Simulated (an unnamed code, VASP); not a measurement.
# SnO: VASP beside the unnamed code

Wanted: the spread between two codes on one cell, functional and k mesh. The cell is generated by rule, not measured, and may not be a known phase. The cell is taken from a series of runs on this material, whose earlier steps may have relaxed or scaled it; both programs get it as it stands.

Method: plane waves, with VASP 6.6.1 beside it; single point at PBE, in the unnamed code.

The structure was built from a prototype and need not be the compound's stable phase.

### Step 1. The structure

It takes space group Pnma (No. 62, orthorhombic). The conventional cell has a = 5.235 Å, b = 4.173 Å, c = 7.228 Å, α = 90.00°, β = 90.00°, γ = 90.00°. Sn has 4 O at 1.98 to 2.49 Å nearest. O has 4 Sn at 1.98 to 2.49 Å nearest. Farther neighbours and most contacts between anions are not listed.

### Step 2. The unnamed code: single point, PBE

The unnamed code runs on its default PAW (the set named soft_2) files.

A single point gives forces, pressure and levels at one fixed geometry, so differences don't come from the geometry; what else differs is listed under the comparison.

input.yaml reads:

```yaml
crystal:
  lattice:
    - [-4.1730563351, 0.0, 0.0]
    - [0.0, 0.0, -5.2350607344]
    - [0.0, -7.2279455952, 0.0]
  atoms:
    - { symbol: Sn, position: [0.5, 0.7579591001, 0.1666666667] }
    - { symbol: Sn, position: [0.0, 0.7420408999, 0.6666666667] }
    - { symbol: Sn, position: [0.0, 0.2420408999, 0.3333333333] }
    - { symbol: Sn, position: [0.5, 0.2579591001, 0.8333333333] }
    - { symbol: O, position: [0.0, 0.8646118508, 0.3333333333] }
    - { symbol: O, position: [0.5, 0.6353881492, 0.8333333333] }
    - { symbol: O, position: [0.5, 0.1353881492, 0.1666666667] }
    - { symbol: O, position: [0.0, 0.3646118508, 0.6666666667] }
kpoints:
  mp_grid: { grid: [6, 6, 4] }
hamiltonian:
  xc: pbe
scf:
  occupations: { method: gaussian, width: 0.02 }
output:
  forces: true
  stress: true
  eigenvalues: true
```

The run is started by

```
$ dft run input.yaml --threads 4 --pin off --max-ram 7168MiB --backend cpu --events-out ev --progress --plain --runs-dir out
```

Numbers of over 12 decimals in the logs are rounded to 6 here.

The log of the run:

```text
Engine: dft, aarch64-unknown-linux-gnu
Pseudopotentials: kind: paw
Pseudopotential: Sn, paw, valence charge 14, recommended cutoff 420 eV (normal), Sn.paw
Pseudopotential: O, paw, valence charge 6, recommended cutoff 420 eV (normal), O.paw
Functional definition: PBE
  parameter kappa = 0.804
  parameter beta = 0.066725
  exchange = pbe_x(kappa = kappa, mu = beta*pi^2/3)
  correlation = pbe_c(beta = beta)
Crystal: 8 atoms, lattice volume = 157.903 Å³
Basis set: ecut = 420 eV, 3077 PW (Γ), exchange–correlation on 60×72×100 points (8 copies of the dense FFT grid, shifted against one another)
Bands: 48, of which v1, the nominal top of the filled ones, is band 40 counted from 1 (39 counted from 0)
Symmetry: 8 space group operations
Space group: Pnma (ITA 62), of the structure as read, at distance tolerance 5.4e-5 Å
k-points: 48 of 144
Non-local potential: Sn, projectors of the file, l = 0: 2, l = 1: 2, l = 2: 2, l = 3: 2
Non-local potential: O, projectors of the file, l = 0: 2, l = 1: 2, l = 2: 1
PAW form: soft (Blöchl's): semilocal exchange-correlation on the pseudo side does not see the compensation charge
PAW one-centre angular grid: Sn, 590 points (default); XC on 64 Gauss nodes
PAW one-centre angular grid: O, 110 points (default); XC on 64 Gauss nodes
Initial density: superposition of atomic densities (neutral atoms: chi_scale 0, normalization atom), corrected by the library's trained network
Initial wavefunctions: pseudopotential atomic-orbital guess
Functional: x = pbe(κ = 0.804, μ = 0.219515), c = pbe(β = 0.066725)
SCF iter   1: F=—  HF=-26363.757404 eV  |F-HF|=—  |Δ(HF+E_count)|=         —  Δρ=3.77e-3  dr2=2.08e-2  ethr=1.77e-3  ⟨swp⟩=6.3  Hψ=8880  notcnv=0  defer=1
preconditioner: auto → Resta (q_TF=auto, 2.436 Å⁻¹)  ε∞=3.3  [insulator: Δε(μ)=1.127 eV  Ē_g=17.242 eV  σ=0.020 eV  W_gap=1.00  n_scr=38 (ndim 8)  ℏωp=26.4 eV  f_vac=0.076  D(μ)=0.00/eV (n_scr^D=0)  ε∞_Penn≈3.3]
SCF iter   2: F=—  HF=-26363.757501 eV  |F-HF|=—  |Δ(HF+E_count)|=   9.64e-5  Δρ=2.11e-3  dr2=5.02e-3  ethr=2.60e-5  ⟨swp⟩=2.3  Hψ=3933  notcnv=0  defer=156
SCF iter   3: F=—  HF=-26363.758011 eV  |F-HF|=—  |Δ(HF+E_count)|=   5.10e-4  Δρ=1.05e-3  dr2=1.45e-3  ethr=6.28e-6  ⟨swp⟩=2.0  Hψ=3163  notcnv=0  defer=108
automatic band count: iteration 3 solves 47 bands in place of 48: the levels show a gap, and the empty bands left out lie too high to hold charge; the band table lists the bands solved (type scf.n_extra_bands for more)
SCF iter   4: F=—  HF=-26363.758627 eV  |F-HF|=—  |Δ(HF+E_count)|=   6.16e-4  Δρ=2.45e-4  dr2=1.27e-4  ethr=1.81e-6  ⟨swp⟩=2.0  Hψ=3062  notcnv=0  defer=108
SCF iter   5: F=—  HF=-26363.758827 eV  |F-HF|=—  |Δ(HF+E_count)|=   2.00e-4  Δρ=8.62e-5  dr2=1.84e-5  ethr=1.59e-7  ⟨swp⟩=2.0  Hψ=2916  notcnv=0  defer=108
SCF iter   6: F=—  HF=-26363.758283 eV  |F-HF|=—  |Δ(HF+E_count)|=   5.43e-4  Δρ=2.19e-5  dr2=9.66e-7  ethr=2.30e-8  ⟨swp⟩=2.0  Hψ=4068  notcnv=0  defer=108
SCF iter   7: F=-26363.758285 eV  HF=-26363.758285 eV  |F-HF|=6.49e-8  |Δ(HF+E_count)|=   1.22e-6  Δρ=7.21e-6  dr2=8.06e-8  ethr=1.25e-10  ⟨swp⟩=8.7  Hψ=11137  notcnv=0
SCF 1 converged in 7 iterations: F = -26363.758285 eV  dr2 = 8.06e-8
  greatest PAW one-centre occupation: 0.993 electrons in one spin orbital (limit 2), on the Sn atom at site 3 (counted from 0), in its partial waves of l = 2
SCF converged after 7 iterations
Free energy (F): -26363.758285 eV
Harris-Foulkes:  -26363.758285 eV  (|F-HF|=6.49e-8)
Internal energy: -26363.758285 eV  (E = F + TS)
E sigma→0 (E₀):  -26363.758285 eV
Fermi energy:    8.512498 eV
--- Per-component energies (eV) ---
  E_band       = -470.451828
  E_kinetic    = 1444.383322
  E_local      = -5675.765755  (includes V_loc(G=0)·N_el)
  E_nonlocal   = 62.865017
  E_hartree    = 3004.960287
  E_xc         = -1827.843498
  E_vxc        = -762.556441  (∫ρ·V_xc dr)
  E_paw        = -17168.553921  (= ΣΔE_a)
  E_vpaw       = -1549.308636  (= ΣTr[D̂ρ^β])
  E_aug_tail   = 0.009465  (compensation charges beyond the density's cutoff)
  E_ewald      = -6203.813202
  E_smearing   = -0.000000  (= −TS)
  E_closure    = -0.000000  (closes the sum)
  Σ components = -26363.758285   (vs F -26363.758285, Δ=0.00e0)
--- Forces (eV/Å), atoms counted from 1 ---
  atom   1  Sn     0.00000000    -0.57271636     1.56936675
  atom   2  Sn     0.00000000    -0.57271636    -1.56936675
  atom   3  Sn    -0.00000000     0.57271636    -1.56936675
  atom   4  Sn     0.00000000     0.57271636     1.56936675
  atom   5  O      0.00000000    -0.30958595     1.73957327
  atom   6  O      0.00000000    -0.30958595    -1.73957327
  atom   7  O      0.00000000     0.30958595    -1.73957327
  atom   8  O     -0.00000000     0.30958595     1.73957327
  max |Σ_I F_I| component: 5.55e-17 eV/Å
--- Stress (GPa, compression-positive) ---
       -0.718325       0.000000       0.000000
        0.000000      -0.599377       0.000000
        0.000000       0.000000      18.863452
  P = ⅓ Tr σ = 5.8486 GPa (58.486 kbar)
--- Band table (eV; the first three rows and the last of 48) ---
  k-point 0: bands = [... 36 lower, 5.4608, 6.5881, 7.2456, 7.8798, 9.8971, 10.9690, 11.8390, 11.8472, ... 3 higher]
  k-point 1: bands = [... 36 lower, 5.4486, 6.3704, 7.3660, 7.8148, 9.8823, 11.0837, 11.1441, 11.9264, ... 3 higher]
  k-point 2: bands = [... 36 lower, 5.8034, 5.8034, 7.6137, 7.6137, 10.2225, 10.2225, 11.5029, 11.5029, ... 3 higher]
  k-point 47: bands = [... 36 lower, 7.2243, 7.2243, 7.2243, 7.2243, 9.3757, 9.3757, 9.3757, 9.3757, ... 3 higher]
```

The job ended after 5.2 s (4 threads of Arm Neoverse V2, shared host).

In the SCF lines HF is the Harris–Foulkes energy and dr2 the Hartree energy of the density residual, in eV; the loop may stop once dr2 is under the threshold and the program's other checks hold. Hψ counts applications of the Hamiltonian.

The run ends at a pressure of 5.85 GPa, with forces up to 1.8 eV/Å.

### Step 3. VASP: single point, PBE

The same cell, functional, mesh and smearing now go to VASP, with its own data sets and cutoff.

Lines of VASP's logs that name or quote its potential files are left out.

INCAR reads:

```
SYSTEM = SnO
PREC = Accurate
ENCUT = 600
EDIFF = 1E-06
NELM = 120
ISMEAR = 0
SIGMA = 0.02
LREAL = .FALSE.
ALGO = Normal
GGA = PE
NBANDS = 49
LORBIT = 11
LWAVE = .FALSE.
LCHARG = .FALSE.
ISIF = 2
LASPH = .TRUE.
GGA_COMPAT = .FALSE.
EFERMI = MIDGAP
KPAR = 2
```

POSCAR reads:

```
SnO
1.0
   -4.1730563351      0.0000000000      0.0000000000
    0.0000000000      0.0000000000     -5.2350607344
    0.0000000000     -7.2279455952      0.0000000000
Sn O
4 4
Direct
    0.5000000000      0.7579591001      0.1666666667
    0.0000000000      0.7420408999      0.6666666667
    0.0000000000      0.2420408999      0.3333333333
    0.5000000000      0.2579591001      0.8333333333
    0.0000000000      0.8646118508      0.3333333333
    0.5000000000      0.6353881492      0.8333333333
    0.5000000000      0.1353881492      0.1666666667
    0.0000000000      0.3646118508      0.6666666667
```

KPOINTS reads:

```
Automatic mesh
0
Gamma
6 6 4
0 0 0
```

PAW data sets: Sn_d and O (PBE family, release 64).

The run is started by

```
$ mpirun -np 2 vasp_std
```

The log of the run:

```text
[banner, memory and clock lines left out]
running    2 mpi-ranks, on    1 nodes
 distrk:  each k-point on    1 cores,    2 groups
 distr:  one band on    1 cores,    1 groups

 POSCAR found type information on POSCAR SnO
 POSCAR found :  2 types and       8 ions
 LDA part: xc-table for (Slater+PW92), standard interpolation
 POSCAR, INCAR and KPOINTS ok, starting setup
 FFT: planning ... GRIDC
 FFT: planning ... GRID_SOFT
 FFT: planning ... GRID
 WAVECAR not read
 entering main loop
       N       E                     dE             d eps       ncg     rms          rms(c)
DAV:   1     0.111340617319E+04    0.11134E+04   -0.41423E+04  5104   0.263E+03
DAV:   2     0.182049152405E+03   -0.93136E+03   -0.89380E+03  4784   0.743E+02
DAV:   3    -0.310052818404E+02   -0.21305E+03   -0.20126E+03  5467   0.262E+02
DAV:   4    -0.505975404454E+02   -0.19592E+02   -0.19238E+02  5447   0.818E+01
DAV:   5    -0.513805699694E+02   -0.78303E+00   -0.78098E+00  5505   0.167E+01    0.174E+01
DAV:   6    -0.425575632397E+02    0.88230E+01   -0.39640E+01  7609   0.576E+01    0.763E+00
DAV:   7    -0.425006535863E+02    0.56910E-01   -0.59856E+00  5276   0.120E+01    0.399E+00
DAV:   8    -0.424329079782E+02    0.67746E-01   -0.12207E+00  7009   0.611E+00    0.138E+00
DAV:   9    -0.423873392308E+02    0.45569E-01   -0.23277E-01  6910   0.403E+00    0.465E-01
DAV:  10    -0.423938822694E+02   -0.65430E-02   -0.54062E-02  6326   0.200E+00    0.433E-01
DAV:  11    -0.423904200512E+02    0.34622E-02   -0.12523E-02  6235   0.991E-01    0.697E-02
DAV:  12    -0.423909305128E+02   -0.51046E-03   -0.47050E-03  5749   0.297E-01    0.105E-01
DAV:  13    -0.423908370627E+02    0.93450E-04   -0.55149E-04  6406   0.232E-01    0.312E-02
DAV:  14    -0.423908496402E+02   -0.12578E-04   -0.66012E-05  6571   0.625E-02    0.278E-02
DAV:  15    -0.423908395694E+02    0.10071E-04   -0.38887E-05  6019   0.454E-02    0.207E-03
DAV:  16    -0.423908402965E+02   -0.72712E-06   -0.71224E-06  4851   0.122E-02
   1 F= -.42390840E+02 E0= -.42390840E+02  d E =0.000000E+00
```

Parts of OUTCAR (step 3):

```text
ion  position               nearest neighbor table
   1  0.500  0.758  0.167-   7 1.98   5 2.47   5 2.47   6 2.49   3 3.50   3 3.50   4 3.56   4 3.56
                             3 3.62   3 3.62
   2  0.000  0.742  0.667-   8 1.98   6 2.47   6 2.47   5 2.49   4 3.50   4 3.50   3 3.56   3 3.56
                             4 3.62   4 3.62
   3  0.000  0.242  0.333-   5 1.98   7 2.47   7 2.47   8 2.49   1 3.50   1 3.50   2 3.56   2 3.56
                             1 3.62   1 3.62
   4  0.500  0.258  0.833-   6 1.98   8 2.47   8 2.47   7 2.49   2 3.50   2 3.50   1 3.56   1 3.56
                             2 3.62   2 3.62
   5  0.000  0.865  0.333-   3 1.98   1 2.47   1 2.47   2 2.49
   6  0.500  0.635  0.833-   4 1.98   2 2.47   2 2.47   1 2.49
   7  0.500  0.135  0.167-   1 1.98   3 2.47   3 2.47   4 2.49
   8  0.000  0.365  0.667-   2 1.98   4 2.47   4 2.47   3 2.49

  LATTYP: Found a simple orthorhombic cell.
 ALAT       =     4.1730563351
 B/A-ratio  =     1.2544907890
 C/A-ratio  =     1.7320508076

 Subroutine GETGRP returns: Found  8 space group operations
 (whereof  2 operations were pure point group operations)

The static configuration has the point symmetry C_1h.
 The point group associated with its full space group is D_2h.

 Found     48 irreducible k-points:

   k-points           NKPTS =     48   k-points in BZ     NKDIM =     48   number of bands    NBANDS=     49

   dimension x,y,z NGX =    36 NGY =   42 NGZ =   60
   dimension x,y,z NGXF=    72 NGYF=   84 NGZF=  120

   ENCUT  =  600.0 eV  44.10 Ry    6.64 a.u.   8.33 10.46 14.44*2*pi/ulx,y,z

   NELECT =      80.0000    total number of electrons

 k-points in reciprocal lattice and weights: Automatic mesh
   0.00000000  0.00000000  0.00000000       0.007
   0.16666667  0.00000000  0.00000000       0.014
   0.33333333  0.00000000  0.00000000       0.014
   0.50000000  0.00000000  0.00000000       0.007
   0.00000000  0.16666667  0.00000000       0.014
   0.16666667  0.16666667  0.00000000       0.028
   0.33333333  0.16666667  0.00000000       0.028
   0.50000000  0.16666667  0.00000000       0.014
   0.00000000  0.33333333  0.00000000       0.014
[...]
0.33333333  0.50000000  0.50000000       0.014
   0.50000000  0.50000000  0.50000000       0.007

 average (electrostatic) potential at core
       1-101.1066       2-101.1066       3-101.1066       4-101.1066       5 -69.7229
       6 -69.7229       7 -69.7229       8 -69.7229

 E-fermi :   6.0125

 k-point     1 :       0.0000    0.0000    0.0000
  band No.  band energies     occupation
    ...
     36       2.8187      2.00000
     37       2.9552      2.00000
     38       4.0872      2.00000
     39       4.7532      2.00000
     40       5.3829      2.00000
     41       7.3941      0.00000
     42       8.4585      0.00000
     43       9.3269      0.00000
     44       9.3337      0.00000
     45       9.7915      0.00000
    ...

 k-point     2 :       0.1667    0.0000    0.0000
  band No.  band energies     occupation
    ...
     36       2.6562      2.00000
     37       3.2954      2.00000
     38       4.1562      2.00000
     39       4.6432      2.00000
     40       5.2908      2.00000
     41       7.4901      0.00000
     42       8.6537      0.00000
     43       8.7775      0.00000
     44       9.3682      0.00000
     45       9.6095      0.00000
    ...

 k-point     3 :       0.3333    0.0000    0.0000
  band No.  band energies     occupation
    ...
     36       2.7089      2.00000
     37       3.9330      2.00000
     38       4.1585      2.00000
     39       4.3745      2.00000
     40       5.0109      2.00000
     41       7.6615      0.00000
     42       7.9443      0.00000
     43       8.7365      0.00000
     44       9.2032      0.00000
     45       9.3945      0.00000
    ...

  Total       -0.8265841     -0.6502011     18.9931965      0.0000000      0.0000000     -0.0000000
  in kB       -8.3870027     -6.5973186    192.7160110      0.0000000      0.0000000     -0.0000000
  external PRESSURE =      59.2438966 kB  Pullay stress =       0.0000000 kB

  energy-cutoff  :      600.00
  volume of cell :      157.90
      direct lattice vectors                 reciprocal lattice vectors
    -4.173056335  0.000000000  0.000000000    -0.239632519  0.000000000  0.000000000
     0.000000000  0.000000000 -5.235060734     0.000000000  0.000000000 -0.191019751
     0.000000000 -7.227945595  0.000000000     0.000000000 -0.138351899  0.000000000

 POSITION                                       TOTAL-FORCE (eV/Angst)
 -----------------------------------------------------------------------------------
     -2.08653     -1.20466     -3.96796         0.000000     -0.576329      1.649047
      0.00000     -4.81863     -3.88463        -0.000000     -0.576329     -1.649047
      0.00000     -2.40932     -1.26710        -0.000000      0.576329     -1.649047
     -2.08653     -6.02329     -1.35043         0.000000      0.576329      1.649047
      0.00000     -2.40932     -4.52630         0.000000     -0.305008      1.804600
     -2.08653     -6.02329     -3.32630         0.000000     -0.305008     -1.804600
     -2.08653     -1.20466     -0.70877         0.000000      0.305008     -1.804600
      0.00000     -4.81863     -1.90877         0.000000      0.305008      1.804600
 -----------------------------------------------------------------------------------
    total drift:                               -0.000000      0.000000     -0.000000

  FREE ENERGIE OF THE ION-ELECTRON SYSTEM (eV)
  ---------------------------------------------------
  free  energy   TOTEN  =       -42.3908402965 eV

  energy  without entropy=      -42.3908402965  energy(sigma->0) =      -42.39084030

 total charge
# of ion       s       p       d       tot
------------------------------------------
    1        1.340   0.755  10.062  12.157
    2        1.340   0.755  10.062  12.157
    3        1.340   0.755  10.062  12.157
    4        1.340   0.755  10.062  12.157
    5        1.585   3.389   0.000   4.974
    6        1.585   3.389   0.000   4.974
    7        1.585   3.389   0.000   4.974
    8        1.585   3.389   0.000   4.974
--------------------------------------------------
tot         11.703  16.576  40.247  68.526

[... 3 further parts left out ...]
```

The gap is read on the k-mesh alone, so it is an upper bound where the band edges lie off the mesh.

### Step 4. Differences

Known differences besides the PAW data sets themselves: the cutoff is 420 eV in the unnamed code and 600 eV in VASP. Total energies have different zeros and are not compared.

Compared:

| quantity | unnamed code | VASP | difference |
| --- | --- | --- | --- |
| pressure (GPa) | 5.85 | 5.92 | -0.08 |
| gap on the k mesh (eV) | 1.134 | 1.126 | +0.008 |

Forces (eV/Å; atoms numbered as in POSCAR):

| atom | unnamed code x, y, z | VASP x, y, z |
| --- | --- | --- |
| Sn1 | 0.000, -0.573, 1.569 | 0.000, -0.576, 1.649 |
| Sn2 | 0.000, -0.573, -1.569 | 0.000, -0.576, -1.649 |
| Sn3 | 0.000, 0.573, -1.569 | 0.000, 0.576, -1.649 |
| Sn4 | 0.000, 0.573, 1.569 | 0.000, 0.576, 1.649 |
| O5 | 0.000, -0.310, 1.740 | 0.000, -0.305, 1.805 |
| O6 | 0.000, -0.310, -1.740 | 0.000, -0.305, -1.805 |
| O7 | 0.000, 0.310, -1.740 | 0.000, 0.305, -1.805 |
| O8 | 0.000, 0.310, 1.740 | 0.000, 0.305, 1.805 |

The forces differ by 42 meV/Å r.m.s., which is 4.1 % of the r.m.s. force of 1.03 eV/Å (both taken over all components).

### Step 5. What came out

| Quantity | Value |
| --- | --- |
| r.m.s. force difference (single point, PBE) | 4.1 % of the r.m.s. force |

**Reading.** The r.m.s. force difference is 4.1 % of the r.m.s. force (single point, PBE), beyond the 3 % picked in this series as the mark of a large difference. No further run was made for the single point, PBE pair, so its cause stays open. How closely two codes agree says nothing of how well the functional describes the real material.

[Lines on the potential files, build, host, timing and source positions are cut from VASP's logs without a mark.]

[Logs are printed without paths, hosts, clocks, repeated set-up lines and the standing remarks that a program may print on its own settings, such as how far it seeks lower states.]

[Hosts, paths, dates, database ids (printed as entryN), source tags and the programs' standing remarks are cut or masked in the printed files.]
